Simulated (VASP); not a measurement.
Input for VASP

File POSCAR:
```
LaTe2
1.0
  4.5820661699   0.0000000000   0.0000000000
  0.0000000000   4.5820661699   0.0000000000
  0.0000000000   0.0000000000   9.2526689504
Te La
4 2
Cartesian
  4.5820661699   0.0000000000   9.2526689504
  2.2910330850   2.2910330850   9.2526689504
  2.2910330850   0.0000000000   5.8622650237
  4.5820661699   2.2910330850   3.3904039267
  2.2910330850   4.5820661699   2.5294731724
  0.0000000000   2.2910330850   6.7231957780
```

KPOINTS:
```
Automatic mesh
0
Gamma
6 6 3
0 0 0
```

INCAR:
```
SYSTEM = LaTe2
PREC = Accurate
ENCUT = 400
EDIFF = 1E-6
NELM = 100
ALGO = Normal
LREAL = .FALSE.
LASPH = .TRUE.
ISMEAR = 1
SIGMA = 0.1
METAGGA = R2SCAN
LMIXTAU = .TRUE.
LMAXMIX = 6
LWAVE = .FALSE.
LCHARG = .FALSE.
IBRION = 2
ISIF = 3
NSW = 60
EDIFFG = -0.02
```

POTCAR, in this order: Te La (PBE.64 set). Program: vasp_std.

Problem. Write an equivalent input for the unnamed code.

Solution. One equivalent input (not run):
Unnamed-code input:
```yaml
crystal:
  lattice:
    - [4.5820662, 0.0000000, 0.0000000]
    - [0.0000000, 4.5820662, 0.0000000]
    - [0.0000000, 0.0000000, 9.2526690]
  atoms:
    - { symbol: Te, position: [1.0000000, 0.0000000, 1.0000000] }
    - { symbol: Te, position: [0.5000000, 0.5000000, 1.0000000] }
    - { symbol: Te, position: [0.5000000, 0.0000000, 0.6335756] }
    - { symbol: Te, position: [1.0000000, 0.5000000, 0.3664244] }
    - { symbol: La, position: [0.5000000, 1.0000000, 0.2733777] }
    - { symbol: La, position: [0.0000000, 0.5000000, 0.7266223] }
kpoints:
  mp_grid: { grid: [6, 6, 3] }
hamiltonian:
  xc: r2scan
  pseudopotentials: { kind: paw }
scf:
  occupations: { method: methfessel_paxton, width: 0.1 }
  max_iter: 100
relax:
  max_steps: 60
  f_tol: 0.02
  cell: {}
output: { forces: true, stress: true, eigenvalues: true }
```
The two are equivalent in intent, not identical: each code has its own PAW files, so the cut-off isn't converted (ENCUT is set for VASP's; basis.ecutwfc is left out, and the unnamed code then takes the one that its files recommend); the unnamed code stops its SCF on the density residual and VASP on the energy change (EDIFF).

The structure comes from a measured LaTe2 entry (P4/nmm) of the Crystallography Open Database, whose conditions weren't checked. It was relaxed first. The start is the result of an earlier pass.
